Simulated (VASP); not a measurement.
OSZICAR of a VASP run on Li2Se (antifluorite):

### OSZICAR
```
       N       E                     dE             d eps       ncg     rms          rms(c)
DAV:   1     0.431083197383E+02    0.43108E+02   -0.64835E+03   400   0.138E+03
DAV:   2    -0.634442019541E+01   -0.49453E+02   -0.47943E+02   494   0.208E+02
DAV:   3    -0.119014404930E+02   -0.55570E+01   -0.55334E+01   660   0.585E+01
DAV:   4    -0.121722450199E+02   -0.27080E+00   -0.27005E+00   580   0.129E+01
DAV:   5    -0.121756894413E+02   -0.34444E-02   -0.34438E-02   560   0.164E+00    0.314E+00
DAV:   6    -0.119840407532E+02    0.19165E+00   -0.27705E-01   450   0.241E+00    0.199E+00
DAV:   7    -0.119485503130E+02    0.35490E-01   -0.14645E-01   562   0.182E+00    0.771E-01
DAV:   8    -0.119478027470E+02    0.74757E-03   -0.12924E-02   470   0.847E-01    0.203E-01
DAV:   9    -0.119477055481E+02    0.97199E-04   -0.72720E-04   498   0.163E-01    0.937E-02
DAV:  10    -0.119477278237E+02   -0.22276E-04   -0.58381E-05   466   0.650E-02    0.278E-02
DAV:  11    -0.119477279937E+02   -0.17002E-06   -0.57573E-06   578   0.252E-02
   1 F= -.93446773E+01 E0= -.93446773E+01  d E =-.934468E+01
```

Task: Which electronic solver shows in the log?

Result: It is blocked Davidson (ALGO = Normal, or the opening steps of other solvers). The INCAR had ALGO = Normal.

Task: Can the final energy be trusted as converged?

Result: The calculation finished and met its thresholds. It stopped with EDIFF = 1E-6, NELM = 100, NSW = 40 and EDIFFG = -0.02 after 1 ionic step (LDA (Ceperley-Alder, Perdew-Zunger), plane waves, VASP's LDA PAW potentials (set 64)).

The compound is Li2Se in the antifluorite structure. This run is a relaxation under an external pressure of 10 GPa, so F and E0 in the last line are enthalpies (energy plus pressure times volume), while the DAV lines give the energy alone.
